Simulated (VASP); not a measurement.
NaTaO2:

```xyz
4
Lattice="3.3537 0.0000 0.0000 -1.6769 2.9044 0.0000 0.0000 0.0000 6.0820" Properties=species:S:1:pos:R:3 pbc="T T T"
Na    0.0000    0.0000    0.0000
Ta    0.0000    0.0000    3.0410
O     0.0000    1.9363    0.0000
O     1.6769    0.9681    0.0000
```

The cell was built by a generator and needn't be a form met in nature.

- Program: VASP 6.6.1
- Task: relaxation of cell and atoms
- Functional: PBE
- Potentials or basis: VASP PAW PBE potentials, release 64 (Na_pv, Ta_pv, O)
- Cutoff: 520 eV
- k mesh: 5 × 5 × 3
- Occupations: gaussian, width 0.15 eV
- Spin: no spin polarisation

At the start: pressure 16.6 GPa; volume 14.81 Å³/atom.

Question: Where does the relaxation end?

Answer: Over 3 steps the energy falls by 125.4 meV/atom and the volume is 17.08 Å³/atom (+15.3 %); space group P6/mmm (No. 191, to 0.05 Å).

The path:
```csv
step,energy change (eV),largest force (eV/Å),pressure (GPa),volume (Å³)
1,0.0000,0.0000,16.64,59.24
2,-0.4067,0.0000,-4.92,73.32
3,-0.5015,0.0000,0.19,68.30
```

Final structure:
```
CELL_PARAMETERS angstrom
3.57260 0.00000 0.00000
-1.78630 3.09396 0.00000
0.00000 0.00000 6.17908
ATOMIC_POSITIONS crystal
Na 0.00000 0.00000 0.00000
Ta 0.00000 0.00000 0.50000
O 0.33333 0.66667 0.00000
O 0.66667 0.33333 0.00000
```

Caveat: the k mesh is coarse (spacing up to 0.43 Å⁻¹), so the values aren't converged; the volume moved by over 15 % at a fixed basis, so the end points are rough.

Run time: the PBE cell relaxation behind this (4 atoms in its input) took 12 s on 2 MPI ranks of Intel Xeon Platinum 8488C (Sapphire Rapids). Command: `mpirun -np 2 vasp_std > vasp.out`. The host was shared with other jobs.
